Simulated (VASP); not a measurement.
Data:

```
NbC
1.0
    0.00000     2.24131     2.24131
    2.24131     0.00000     2.24131
    2.24131     2.24131     0.00000
Nb C
1 1
Direct
  0.00000   0.00000   0.00000
  0.54462   0.45538   0.45538
```

Method: PBE GGA, VASP's PBE PAW potentials (set 64) (plane waves; VASP). Settings: 600 eV cut-off, 14×14×14 Γ-centred mesh, first-order Methfessel-Paxton smearing of 0.10 eV, potentials Nb_sv C.

Which forces act on the atoms, in eV/Å?

| atom | Fx | Fy | Fz |
|---|---|---|---|
| Nb1 | -2.249 | 0.000 | 0.000 |
| C2 | 2.249 | 0.000 | 0.000 |

Give the stress tensor in GPa (positive for a compressed cell).

```
15.64   0.00   0.00
 0.00  -0.13   0.00
 0.00   0.00  -0.13
```
The pressure is its mean diagonal, 5.13 GPa.

The compound is NbC in the rock salt structure. This cell was strained or had an atom moved on purpose. The electron count is odd and the run is not spin-polarised, which forces a metal.
